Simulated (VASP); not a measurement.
# Pb in VASP: single point with PBE+D3(BJ)

Aim: the single point of Pb with PBE+D3(BJ).

Everything below comes from runs of VASP 6.6.1. Logs are shortened: lines on timing, memory, paths and dates and some standing lists are left out, and cuts for length are marked.

## Step 1: The cell of the first run

The cell holds a slab with vacuum, 16 atoms: a = 7.000 Å, b = 7.000 Å, c = 27.030 Å, α = 90.00°, β = 90.00°, γ = 60.00°.

## Step 2: Single point, PBE+D3(BJ)

INCAR

```
  PREC = Accurate
  ENCUT = 520
  EDIFF = 1E-6
  ISMEAR = -1
  SIGMA = 0.1
  LREAL = Auto
  LASPH = T
  NELM = 60
  ALGO = Normal
  ISIF = 2
  LWAVE = F
  LCHARG = T
  LDIPOL = T
  IDIPOL = 3
  DIPOL = 0.5 0.5 0.492
  GGA = PE
  IVDW = 12
  LELF = T
  LVHAR = T
  LVACPOTAV = T
  NBANDS = 126
```

KPOINTS

```
Automatic mesh
0
Gamma
  5 5 1
```

POSCAR

```
Pb
1.0
    7.0003571338      0.0000000001      0.0000000000
    3.5001785668      6.0624871134      0.0000000000
    0.0000000000      0.0000000000     27.0303205887
Pb
16
Direct
    0.0000000000      0.0000000000      0.3329594250
    0.1666666667      0.1666666667      0.4386882425
    0.3333333333      0.3333333333      0.5485400574
    0.0000000000      0.0000000000      0.6455369193
    0.0000000000      0.5000000000      0.3329594250
    0.1666666667      0.6666666667      0.4386882425
    0.3346132202      0.8326933899      0.5438852985
   -0.0019289098      0.5009644549      0.6512166978
    0.5000000000      0.0000000000      0.3329594250
    0.6666666667      0.1666666667      0.4386882425
    0.8326933899      0.3346132202      0.5438852985
    0.5009644549     -0.0019289098      0.6512166978
    0.5000000000      0.5000000000      0.3329594250
    0.6666666667      0.6666666667      0.4386882425
    0.8326933899      0.8326933899      0.5438852985
    0.5009644549      0.5009644549      0.6512166978
```

Potentials or basis: VASP PAW PBE potentials, release 64 (Pb_d).

Launch:

```console
cat potpaw_PBE.64/Pb_d/POTCAR > POTCAR
mpirun -np 1 vasp_std > vasp.out
```

OUTCAR:

```text
PREC = Accurate
   ENCUT = 520
   EDIFF = 1E-6
   ISMEAR = -1
   LREAL = Auto
   LASPH = T
   NELM = 60
   ISIF = 2
   GGA = PE
   IVDW = 12
 IVDW          = 12

 ion  position               nearest neighbor table
   1  0.000  0.000  0.333-   6 3.50  10 3.50   5 3.50   5 3.50  13 3.50  13 3.50   9 3.50   9 3.50
                             2 3.50
   2  0.167  0.167  0.439-   7 3.49  11 3.49   5 3.50   9 3.50   6 3.50   6 3.50  14 3.50  14 3.50
                            10 3.50  10 3.50   1 3.50   3 3.59
   3  0.333  0.333  0.549-  12 3.44   8 3.44  16 3.44   7 3.50  11 3.50  15 3.50  15 3.50   7 3.50
                            11 3.50   2 3.59   6 3.59  10 3.59
   4  0.000  0.000  0.646-  11 3.42  15 3.42   7 3.42   8 3.50   8 3.50  16 3.50  16 3.50  12 3.50
                            12 3.50
   5  0.000  0.500  0.333-   2 3.50  14 3.50   1 3.50   1 3.50   9 3.50   9 3.50  13 3.50  13 3.50
                             6 3.50
   6  0.167  0.667  0.439-   7 3.49  15 3.49   1 3.50  13 3.50   2 3.50   2 3.50  10 3.50  10 3.50
                            14 3.50  14 3.50   5 3.50   3 3.59
   7  0.335  0.833  0.544-   4 3.42  14 3.48  11 3.49  15 3.49   6 3.49   2 3.49   3 3.50   3 3.50
                            11 3.51  15 3.51  16 3.53  12 3.53
   8  0.998  0.501  0.651-   3 3.44  12 3.48  16 3.48   4 3.50   4 3.50  12 3.52  16 3.52  15 3.53
                            11 3.53
   9  0.500  0.000  0.333-  14 3.50   2 3.50  13 3.50  13 3.50   5 3.50   5 3.50   1 3.50   1 3.50
                            10 3.50
  10  0.667  0.167  0.439-  11 3.49  15 3.49  13 3.50   1 3.50  14 3.50  14 3.50   6 3.50   6 3.50
                             2 3.50   2 3.50   9 3.50   3 3.59
  11  0.833  0.335  0.544-   4 3.42  14 3.48  15 3.49   7 3.49  10 3.49   2 3.49   3 3.50   3 3.50
                            15 3.51   7 3.51   8 3.53  16 3.53
  12  0.501  0.998  0.651-   3 3.44  16 3.48   8 3.48   4 3.50   4 3.50  16 3.52   8 3.52   7 3.53
                            15 3.53
  13  0.500  0.500  0.333-  10 3.50   6 3.50   9 3.50   9 3.50   1 3.50   1 3.50   5 3.50   5 3.50
                            14 3.50
  14  0.667  0.667  0.439-  15 3.48  11 3.48   7 3.48   9 3.50   5 3.50  10 3.50  10 3.50   2 3.50
                             2 3.50   6 3.50   6 3.50  13 3.50
  15  0.833  0.833  0.544-   4 3.42  14 3.48  11 3.49   7 3.49  10 3.49   6 3.49   3 3.50   3 3.50
                            11 3.51   7 3.51   8 3.53  12 3.53
  16  0.501  0.501  0.651-   3 3.44  12 3.48   8 3.48   4 3.50   4 3.50  12 3.52   8 3.52   7 3.53
                            11 3.53

  LATTYP: Found a hexagonal cell.
 ALAT       =     7.0003571337
 C/A-ratio  =     3.8612773709

  Lattice vectors:

 A1 = (  -3.5001785668,  -6.0624871134,   0.0000000000)
 A2 = (   7.0003571338,   0.0000000001,   0.0000000000)
 A3 = (   0.0000000000,   0.0000000000,  27.0303205887)

Analysis of symmetry for initial positions (statically):
=====================================================================
 Subroutine PRICEL returns:
 Original cell was already a primitive cell.

 Routine SETGRP: Setting up the symmetry group for a
 hexagonal supercell.

 Subroutine GETGRP returns: Found  6 space group operations
 (whereof  6 operations were pure point group operations)
 out of a pool of 24 trial point group operations.

The static configuration has the point symmetry C_3v.

Analysis of symmetry for dynamics (positions and initial velocities):
=====================================================================
 Subroutine PRICEL returns:
 Original cell was already a primitive cell.

 Routine SETGRP: Setting up the symmetry group for a
 hexagonal supercell.

 Subroutine GETGRP returns: Found  6 space group operations
 (whereof  6 operations were pure point group operations)
 out of a pool of 24 trial point group operations.

The dynamic configuration has the point symmetry C_3v.

 Subroutine INISYM returns: Found  6 space group operations
 (whereof  6 operations are pure point group operations),
 and found     1 'primitive' translations

----------------------------------------------------------------------------------------

                                     Primitive cell

  volume of cell :    1147.1553

  direct lattice vectors                    reciprocal lattice vectors
     7.000357134  0.000000000  0.000000000     0.142849855 -0.082474402  0.000000000
     3.500178567  6.062487113  0.000000000    -0.000000000  0.164948804  0.000000000
     0.000000000  0.000000000 27.030320589     0.000000000  0.000000000  0.036995492

  length of vectors
[... 50 lines left out ...]
     0.028569971 -0.016494880  0.000000000     0.200000000 -0.000000000  0.000000000
    -0.000000000  0.032989761  0.000000000    -0.000000000  0.200000000  0.000000000
     0.000000000  0.000000000  0.036995492     0.000000000  0.000000000  1.000000000

  Length of vectors
     0.032989761  0.032989761  0.036995492

  Shift w.r.t. Gamma in fractional coordinates (k-lattice)
     0.000000000  0.000000000  0.000000000

 Subroutine IBZKPT returns following result:
 ===========================================

 Found      5 irreducible k-points:

 Following reciprocal coordinates:
            Coordinates               Weight
  0.000000  0.000000  0.000000      1.000000
  0.200000  0.000000  0.000000      6.000000
  0.400000  0.000000  0.000000      6.000000
  0.400000  0.200000  0.000000      6.000000
 -0.400000  0.200000  0.000000      6.000000
   k-points           NKPTS =      5   k-points in BZ     NKDIM =      5   number of bands    NBANDS=    126
   number of dos      NEDOS =    301   number of ions     NIONS =     16
   total plane-waves  NPLWV = 612360
   dimension x,y,z NGX =    54 NGY =   54 NGZ =  210
   dimension x,y,z NGXF=   108 NGYF=  108 NGZF=  420
   ions per type =              16
   NGX,Y,Z   is equivalent  to a cutoff of  12.82, 12.82, 12.92 a.u.
   NGXF,Y,Z  is equivalent  to a cutoff of  25.65, 25.65, 25.83 a.u.
 SYSTEM =  unknown system
   PREC   = accura    normal or accurate (medium, high low for compatibility)
   ISTART =      0    job   : 0-new  1-cont  2-samecut
   ICHARG =      2    charge: 1-file 2-atom 10-const
   ISPIN  =      1    spin polarized calculation?
   LNONCOLLINEAR =      F non collinear calculations
   LSORBIT =      F    spin-orbit coupling
   LASPH  =      T    aspherical Exc in radial PAW
   ENCUT  =  520.0 eV  38.22 Ry    6.18 a.u.  13.02 13.02 50.26*2*pi/ulx,y,z
   NELM   =     60;   NELMIN=  2; NELMDL= -5     # of ELM steps
   EDIFF  = 0.1E-05   stopping-criterion for ELM
   LREAL  =      T    real-space projection
   EDIFFG = 0.1E-04   stopping-criterion for IOM
   NSW    =      0    number of steps for IOM
   IBRION =     -1    ionic relax: 0-MD 1-quasi-New 2-CG
   NFREE  =      0    steps in history (QN), initial steepest desc. (CG)
   ISIF   =      2    stress and relaxation
   ISYM   =      2    0-nonsym 1-usesym 2-fastsym
   POTIM  = 0.5000    time-step for ionic-motion
   TEBEG  =    0.0;   TEEND  =   0.0 temperature during run
   PSTRESS=    0.0 pullay stress
   NELECT =     224.0000    total number of electrons
   NUPDOWN=      -1.0000    fix difference up-down
   EMIN   =  10.00;   EMAX   =-10.00  energy-range for DOS
   EFERMI =   0.00;   METHOD = LEGACY
   ISMEAR =    -1;   SIGMA  =   0.10  broadening in eV -4-tet -1-fermi 0-gaus
   EFERMI_NEDOS =   21; number of points for ismear=-14 and -15
   IALGO  =     38    algorithm
   IMIX   =      4    mixing-type and parameters
     AMIX     =   0.40;   BMIX     =  1.00
     AMIX_MAG =   1.60;   BMIX_MAG =  1.00
  volume/ion in A,a.u.               =      71.70       483.84
  Fermi-wavevector in a.u.,A,eV,Ry     =   0.949766  1.794798 12.273218  0.902056
  Thomas-Fermi vector in A             =   2.078080
   LORBIT       =      0    0 simple, 1 ext, 2 COOP (PROOUT), +10 PAW based schemes
   GGA     = PE    functional components
   LHFCALC =     F    Hartree Fock is set to
   AEXX    =    0.0000 exact exchange contribution
   IVDW    =    12    specifies the selected vdW correction
   LEPSILON=     F    determine dielectric tensor
   LRPA    =     F    only Hartree local field effects (RPA)
 non-spin polarized calculation
  energy-cutoff  :      520.00
  volume of cell :     1147.16
 maximum number of plane-waves:     30923
 NGX is ok and might be reduce to    54
   NGX = 27   NGY = 27   NGZ =101

 dipolmoment           0.000000      0.000000     -0.000374 electrons x Angstroem

 number of electron     223.9999985 magnetization

 dipolmoment           0.000000      0.000000      0.000920 electrons x Angstroem

 Free energy of the ion-electron system (eV)
  ---------------------------------------------------
  ext. energy  EPLUGINS =         0.00000000
  ---------------------------------------------------
  free energy    TOTEN  =       -55.74350837 eV

  energy without entropy =      -55.47559059  energy(sigma->0) =      -55.60954948

 E-fermi :   0.9264     XC(G=0):  -4.8718

 val. band max:        0.8423331045   @ k =   0.4000   0.2000   0.0000
 cond. band min:       0.9364737910   @ k =  -0.4000   0.2000   0.0000
 fundamental gap:      0.0941406865
 Fermi energy:         0.9263845361

 k-point     1 :       0.0000    0.0000    0.0000
  band No.  band energies     occupation
      1     -16.2678      2.00000
      2     -16.2656      2.00000
      3     -16.2656      2.00000
      4     -16.2236      2.00000
      5     -16.2208      2.00000
      6     -16.2208      2.00000
[... 624 lines left out ...]
    123       2.6049      0.00000
    124       2.6328      0.00000
 [bands above 124 left out]

------------------------ aborting loop because EDIFF is reached ----------------------------------------

 Edisp (eV)   -5.08419

 E8    (eV) :    -2.6511

  FORCE on cell =-STRESS in cart. coord.  units (eV):
  Direction    XX          YY          ZZ          XY          YZ          ZX
  --------------------------------------------------------------------------------------
  -------------------------------------------------------------------------------------
  Total      -2.84122    -2.84122    -2.41223     0.00000     0.00000     0.00000
  in kB      -3.96820    -3.96820    -3.36905     0.00000     0.00000     0.00000
  external pressure =       -3.77 kB  Pullay stress =        0.00 kB

 VOLUME and BASIS-vectors are now :
 -----------------------------------------------------------------------------
  energy-cutoff  :      520.00
  volume of cell :     1147.16
      direct lattice vectors                 reciprocal lattice vectors
     7.000357134  0.000000000  0.000000000     0.142849855 -0.082474402  0.000000000
     3.500178567  6.062487113  0.000000000    -0.000000000  0.164948804  0.000000000
     0.000000000  0.000000000 27.030320589     0.000000000  0.000000000  0.036995492

 POSITION                                       TOTAL-FORCE (eV/Angst)
 -----------------------------------------------------------------------------------
      0.00000      0.00000      9.00000         0.000000     -0.000000      0.125034
      1.75009      1.01041     11.85788         0.028617      0.016522     -0.149670
      3.50018      2.02083     14.82721         0.000000     -0.000000     -0.024235
      0.00000      0.00000     17.44907         0.000000     -0.000000      0.083037
      1.75009      3.03124      9.00000         0.003528     -0.002037      0.129755
      3.50018      4.04166     11.85788         0.000000     -0.033044     -0.149670
[... 8 lines left out ...]
      8.74373      5.04819     14.70139        -0.020861     -0.012044      0.162224
      5.26040      3.03709     17.60260        -0.009859     -0.005692     -0.137911
 -----------------------------------------------------------------------------------
    total drift:                               -0.000001     -0.000000     -0.033863

  FREE ENERGIE OF THE ION-ELECTRON SYSTEM (eV)
  ---------------------------------------------------
  free  energy   TOTEN  =       -60.8277026186 eV

  energy  without entropy=      -60.5597848315  energy(sigma->0) =      -60.69374373

 vacuum level on the upper side and lower side of the slab         4.672         4.668
```

Wall time 24 min (1 thread of Intel Xeon 6975P-C (Granite Rapids), shared host); peak memory 1.3 GiB.

What came out:

* Free energy: -60.8277 eV
* Largest force: 0.197 eV/Å
* Band gap on the k mesh: zero (bands 112 and 113 overlap by 0.92 eV)
* Dispersion energy per atom: -0.318 eV

Forces in eV/Å, atoms in the order of the input:
```
Pb   0.000  0.000  0.125
Pb   0.029  0.017 -0.150
Pb   0.000  0.000 -0.024
Pb   0.000  0.000  0.083
Pb   0.004 -0.002  0.130
Pb   0.000 -0.033 -0.150
Pb   0.021 -0.012  0.162
Pb   0.010 -0.006 -0.138
Pb   0.000  0.004  0.130
Pb  -0.029  0.017 -0.150
Pb   0.000  0.024  0.162
Pb   0.000  0.011 -0.138
Pb  -0.004 -0.002  0.130
Pb   0.000  0.000 -0.197
Pb  -0.021 -0.012  0.162
Pb  -0.010 -0.006 -0.138
```

Levels at points of the mesh, in eV from the Fermi level:
```csv
k point,band 108,band 109,band 110,band 111,band 112,band 113,band 114,band 115
"(0.00, 0.00, 0.00)",-2.25,-2.25,-1.51,0.73,0.73,0.74,0.95,1.25
```

Caveat: spin-orbit coupling is left out, which moves the levels of the heavy elements.
